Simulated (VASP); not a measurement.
# InGa5P6 (an interface model): single point with r2SCAN

InGa5P6 (an interface model):

```
CELL_PARAMETERS angstrom
2.71924 -2.71924 0.00000
0.00000 0.00000 5.43849
-8.34361 -8.34361 0.00000
ATOMIC_POSITIONS crystal
Ga 0.00000 0.00226 0.67115
Ga 0.00000 0.00231 0.34791
Ga 0.50000 0.50323 0.50965
Ga 0.50000 0.50091 0.83605
Ga 0.50000 0.50095 0.18329
In 0.00000 0.00294 0.00954
P 0.00000 0.25383 0.50954
P 0.00000 0.25596 0.83123
P 0.00000 0.25598 0.18785
P 0.50000 0.75398 0.34588
P 0.50000 0.75393 0.67340
P 0.50000 0.71374 0.00966
```

- Program: VASP 6.6.1
- Task: single point
- Functional: r2SCAN
- Potentials or basis: VASP PAW PBE potentials, release 64 (Ga_d, In_d, P)
- Cutoff: 440 eV
- k mesh: 4 × 3 × 1
- Occupations: fermi-dirac, width 0.05 eV
- Spin: no spin polarisation

| Quantity | Value |
| --- | --- |
| Pressure | 2.4 GPa |
| Largest force | 0.070 eV/Å |
| Band gap on the k mesh | 1.52 eV |

Forces in eV/Å, atoms in the order of the input:
```
Ga   0.000  0.000  0.011
Ga  -0.009 -0.009  0.015
Ga  -0.005 -0.005  0.010
Ga  -0.012 -0.012 -0.021
Ga   0.013  0.013 -0.023
In   0.002  0.002 -0.042
P    0.001  0.001 -0.020
P   -0.011 -0.011  0.063
P    0.012  0.012  0.062
P    0.003  0.003  0.007
P    0.002  0.002  0.008
P    0.003  0.003 -0.070
```

Stress tensor (GPa, compression positive):
```
 2.65 -0.66 -0.01
-0.66  2.65 -0.01
-0.01 -0.01  1.88
```

Levels at points of the mesh, in eV from the valence-band top:
| k point | band 51 | band 52 | band 53 | band 54 | band 55 | band 56 | band 57 | band 58 |
| --- | --- | --- | --- | --- | --- | --- | --- | --- |
| (0.00, 0.00, 0.00) | -0.55 | -0.27 | -0.15 | 0.00 | 1.52 | 1.90 | 2.08 | 2.53 |
| (0.50, 0.00, 0.00) | -2.86 | -2.69 | -1.69 | -1.43 | 2.07 | 2.30 | 2.31 | 2.38 |

Run time: 16 min on 1 thread of Intel Xeon 8259CL (shared host), peak memory 0.36 GiB.

Caveat: the k points lie up to 0.53 Å⁻¹ apart; the PAW data sets were made with another functional, which shifts forces and pressure a little; spin-orbit coupling is left out, which moves the levels of the heavy elements.
